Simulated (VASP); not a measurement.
Computed with PBE GGA, VASP's PBE PAW potentials (set 64) (plane waves; VASP).

Input for VASP

### INCAR
```
ALGO = Normal
EDIFF = 1E-6
EDIFFG = -0.02
ENCUT = 400
GGA = PE
IBRION = 2
ISIF = 3
ISMEAR = 0
LASPH = .TRUE.
LCHARG = .FALSE.
LMAXMIX = 4
LREAL = .FALSE.
LWAVE = .FALSE.
NELM = 100
NSW = 60
PREC = Accurate
SIGMA = 0.05
SYSTEM = GaSe
```

KPOINTS:
```
Automatic mesh
0
Gamma
6 6 2
0 0 0
```

POSCAR:
```
GaSe
1
    3.8178619658    -0.0000000000     0.0000000000
   -1.9089309829     3.3063649765     0.0000000000
    0.0000000000    -0.0000000000    16.7488474024
Ga Se
4 4
Direct
  0.3333330000   0.6666670000   0.1761826980
  0.6666670000   0.3333330000   0.8238173020
  0.6666670000   0.3333330000   0.6761826980
  0.3333330000   0.6666670000   0.3238173020
  0.3333330000   0.6666670000   0.6062212626
  0.6666670000   0.3333330000   0.3937787374
  0.6666670000   0.3333330000   0.1062212626
  0.3333330000   0.6666670000   0.8937787374
```

POTCAR, in this order: Ga_d Se (PBE.64 set). Program: vasp_std.

Energy and stress use the plane-wave basis of the starting cell. Without a dispersion term in the relaxation, distances and binding between the weakly bound layers, chains or molecules are unreliable, and so is what depends on them.

### Question
Predict the energy per atom (σ→0), volume per atom, band gap (on the k-mesh).

### Answer

| Quantity | Value |
|---|---|
| energy per atom (σ→0) | -3.791 eV/atom |
| band gap (on the k-mesh) | 1.16 eV |
| volume per atom | 27.49 Å³/atom |

OSZICAR:
```
...
       N       E                     dE             d eps       ncg     rms          rms(c)
DAV:   1    -0.303315371684E+02   -0.54350E-02   -0.52637E-01  1550   0.455E+00    0.529E-01
DAV:   2    -0.303280798026E+02    0.34574E-02   -0.37897E-02  1527   0.195E+00    0.252E-01
DAV:   3    -0.303264449081E+02    0.16349E-02   -0.60019E-03  1847   0.478E-01    0.913E-02
DAV:   4    -0.303262909676E+02    0.15394E-03   -0.97242E-04  1536   0.167E-01    0.267E-02
DAV:   5    -0.303262947805E+02   -0.38129E-05   -0.79546E-05  1504   0.490E-02    0.818E-03
DAV:   6    -0.303262955387E+02   -0.75824E-06   -0.98411E-06  1367   0.244E-02
  15 F= -.30326296E+02 E0= -.30326296E+02  d E =-.377490E-02
```

The structure comes from a computed database's GaSe entry (P6_3/mmc). This run relaxes it. Symmetry was kept, so distortions that lower it aren't found. The start is the result of an earlier pass.
